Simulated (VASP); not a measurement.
Calculation: LDA (Ceperley-Alder, Perdew-Zunger), VASP's LDA PAW potentials (set 64) (plane waves; VASP).

A VASP calculation is set up with these files.

INCAR:
```
SYSTEM  =  BaLi2(MgSi)2
PREC  =  Accurate; ENCUT  =  400; LREAL  =  .False.
LASPH  =  .True.
EDIFF  =  1E-6; NELM  =  100; ALGO  =  Normal
LMAXMIX  =  4
ISMEAR  =  -1; SIGMA  =  0.1
ISIF  =  2
LWAVE  =  .False.; LCHARG  =  .False.
```

POSCAR:
```
BaLi2(MgSi)2
17.020640
  0.1317941041   0.0760913808   0.5000000000
 -0.1317941041   0.0760913808   0.5000000000
  0.0000000000  -0.1521827616   0.5000000000
Ba Mg Li Si
1 2 2 2
direct
 -0.0018170000   0.0036600000   0.0030640000
  0.8574030000   0.8654990000   0.8748000000
  0.1261890000   0.1340110000   0.1542400000
  0.4144890000   0.4573650000   0.4084200000
  0.5905700000   0.5573220000   0.5620240000
  0.7624610000   0.7392660000   0.7685760000
  0.2507050000   0.2428770000   0.2288760000
```

File KPOINTS:
```
Automatic mesh
0
Gamma
4 4 4
0 0 0
```

POTCAR, in this order: Ba_sv Mg Li_sv Si (LDA.64 set). Program: vasp_std.

What VASP printed:

### OSZICAR
```
       N       E                     dE             d eps       ncg     rms          rms(c)
DAV:   1     0.120022519338E+03    0.12002E+03   -0.10105E+04  1296   0.115E+03
DAV:   2    -0.107068353017E+02   -0.13073E+03   -0.12799E+03  1770   0.230E+02
DAV:   3    -0.237356253211E+02   -0.13029E+02   -0.12953E+02  2084   0.611E+01
DAV:   4    -0.254010028240E+02   -0.16654E+01   -0.16625E+01  1966   0.186E+01
DAV:   5    -0.254689771449E+02   -0.67974E-01   -0.67964E-01  1858   0.389E+00    0.591E+00
DAV:   6    -0.243822833175E+02    0.10867E+01   -0.26722E+00  1408   0.546E+00    0.343E+00
DAV:   7    -0.242422886053E+02    0.13999E+00   -0.69581E-01  1676   0.297E+00    0.128E+00
DAV:   8    -0.242277146483E+02    0.14574E-01   -0.81798E-02  1514   0.121E+00    0.221E-01
DAV:   9    -0.242262204439E+02    0.14942E-02   -0.61726E-03  1608   0.329E-01    0.137E-01
DAV:  10    -0.242261345023E+02    0.85942E-04   -0.56908E-04  1798   0.104E-01    0.754E-02
DAV:  11    -0.242261248442E+02    0.96581E-05   -0.52109E-05  1544   0.399E-02    0.988E-03
DAV:  12    -0.242261248027E+02    0.41515E-07   -0.57898E-06  1630   0.128E-02
   1 F= -.24226125E+02 E0= -.24206414E+02  d E =-.394216E-01
```

OUTCAR:
```
------------------------ aborting loop because EDIFF is reached ----------------------------------------
  FORCE on cell =-STRESS in cart. coord.  units (eV):
  Direction    XX          YY          ZZ          XY          YZ          ZX
  --------------------------------------------------------------------------------------
  Total       -0.9976841     -0.7859294      0.0664552     -0.0819571     -0.0931743     -0.0630913
  in kB      -10.7751491     -8.4881636      0.7177270     -0.8851503     -1.0062975     -0.6813958
  external PRESSURE =      -6.1818619 kB  Pullay stress =       0.0000000 kB
  volume of cell :      148.35
      direct lattice vectors                 reciprocal lattice vectors
     2.243220000  1.295124000  8.510320000     0.222893876  0.128687806  0.039168132
    -2.243220000  1.295124000  8.510320000    -0.222893876  0.128687806  0.039168132
     0.000000000 -2.590248000  8.510320000     0.000000000 -0.257375613  0.039168132
 POSITION                                       TOTAL-FORCE (eV/Angst)
 -----------------------------------------------------------------------------------
      2.23093      1.28957      8.55208         0.031918      0.022694     -0.117172
     -0.01816     -0.03458     22.10728         0.213118      0.185397     -0.208541
     -0.01755     -0.06253      3.52702        -0.020729      0.204533     -0.377733
     -0.09618      0.07125     10.89554         0.378012     -0.405451      0.134717
      0.07458      0.03088     14.55193        -0.247798     -0.070635      0.015925
      0.05203     -0.04588     19.32101        -0.378394      0.264922      0.109558
      0.01756      0.04640      6.14835         0.023873     -0.201459      0.443247
 -----------------------------------------------------------------------------------
    total drift:                                0.000041     -0.000324      0.000060
  FREE ENERGIE OF THE ION-ELECTRON SYSTEM (eV)
  ---------------------------------------------------
  free  energy   TOTEN  =       -24.2261248027 eV

  energy  without entropy=      -24.1867031749  energy(sigma->0) =      -24.20641399
```
(Selected blocks of OUTCAR.)

At this cut-off the stress carries a Pulay error, which pulls relaxed volumes low.

The structure comes from a measured BaLi2Mg2Si2 entry of the Crystallography Open Database, whose conditions weren't checked. Its lattice vectors were scaled by 0.98, so the stress is not that of the measured cell. The cell was not relaxed at this level, atoms are displaced from their ideal sites. The k-mesh is coarse (spacing up to 0.41 per Å, 2π included), so the numbers may not be converged in it.
